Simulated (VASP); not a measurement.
Calculation: LDA (Ceperley-Alder, Perdew-Zunger), VASP's LDA PAW potentials (set 64) (plane waves; VASP).

Input for VASP

File POSCAR:
```
VN
1
    0.0000000000     1.9823354764     1.9823354764
    1.9823354764     0.0000000000     1.9823354764
    1.9823354764     1.9823354764     0.0000000000
V N
1 1
Direct
  0.0000000000   0.0000000000   0.0000000000
  0.5000000000   0.5000000000   0.5000000000
```

### INCAR
```
! general
SYSTEM =VN
PREC   =Accurate
ENCUT  =520
LREAL  =.FALSE.
LASPH  =.TRUE.

! electronic loop
EDIFF  =1E-7
NELM   =100
ALGO   =Normal
LMAXMIX=4

! smearing
ISMEAR =1
SIGMA  =0.1

! ions
ISIF   =2

! output
LWAVE  =.FALSE.
LCHARG =.FALSE.
```

### KPOINTS
```
Automatic
0
gamma
  15 15 15
0 0 0
```

POTCAR, in this order: V_sv N (LDA.64 set). Program: vasp_std.

Output of the run:

**OSZICAR**
```
       N       E                     dE             d eps       ncg     rms          rms(c)
DAV:   1     0.146109879031E+03    0.14611E+03   -0.10124E+04  3120   0.160E+03
DAV:   2    -0.197850232873E+02   -0.16589E+03   -0.16039E+03  3370   0.428E+02
DAV:   3    -0.265782743918E+02   -0.67933E+01   -0.66872E+01  3289   0.902E+01
DAV:   4    -0.266599074383E+02   -0.81633E-01   -0.81554E-01  3625   0.919E+00
DAV:   5    -0.266607956560E+02   -0.88822E-03   -0.88680E-03  3436   0.873E-01    0.379E+01
DAV:   6    -0.223800055084E+02    0.42808E+01   -0.29704E+01  3894   0.753E+01    0.953E+00
DAV:   7    -0.215781598135E+02    0.80185E+00   -0.63371E+00  3658   0.348E+01    0.125E+01
DAV:   8    -0.214932405241E+02    0.84919E-01   -0.84091E-01  3367   0.143E+01    0.265E+00
DAV:   9    -0.214450692407E+02    0.48171E-01   -0.13051E-01  3778   0.572E+00    0.318E-01
DAV:  10    -0.214450316397E+02    0.37601E-04   -0.58591E-03  3265   0.906E-01    0.214E-01
DAV:  11    -0.214449542282E+02    0.77412E-04   -0.20563E-04  3275   0.212E-01    0.384E-02
DAV:  12    -0.214449527183E+02    0.15099E-05   -0.21010E-05  3235   0.421E-02    0.261E-02
DAV:  13    -0.214449517360E+02    0.98222E-06   -0.29456E-06  3180   0.138E-02    0.727E-03
DAV:  14    -0.214449517264E+02    0.96893E-08   -0.19892E-07  2280   0.718E-03
   1 F= -.21444952E+02 E0= -.21444625E+02  d E =-.979797E-03
```

OUTCAR:
```
------------------------ aborting loop because EDIFF is reached ----------------------------------------
  FORCE on cell =-STRESS in cart. coord.  units (eV):
  Direction    XX          YY          ZZ          XY          YZ          ZX
  --------------------------------------------------------------------------------------
  Total        2.5044905      2.5044905      2.5044905      0.0000000     -0.0000000      0.0000000
  in kB      257.5541252    257.5541252    257.5541252      0.0000000     -0.0000000      0.0000000
  external PRESSURE =     257.5541252 kB  Pullay stress =       0.0000000 kB
  volume of cell :       15.58
      direct lattice vectors                 reciprocal lattice vectors
     0.000000000  1.982335476  1.982335476    -0.252227741  0.252227741  0.252227741
     1.982335476  0.000000000  1.982335476     0.252227741 -0.252227741  0.252227741
     1.982335476  1.982335476  0.000000000     0.252227741  0.252227741 -0.252227741
  FREE ENERGIE OF THE ION-ELECTRON SYSTEM (eV)
  ---------------------------------------------------
  free  energy   TOTEN  =       -21.4449517264 eV

  energy  without entropy=      -21.4439719289  energy(sigma->0) =      -21.44462513
```
(Selected blocks of OUTCAR.)

The compound is VN in the rock salt structure, which distorts at low temperature. This cell is one point of a volume scan, at 0.94 of the reference volume. The run is not spin-polarised, so no magnetic state was tried. VASP warned that the highest band is occupied, so more bands are needed.
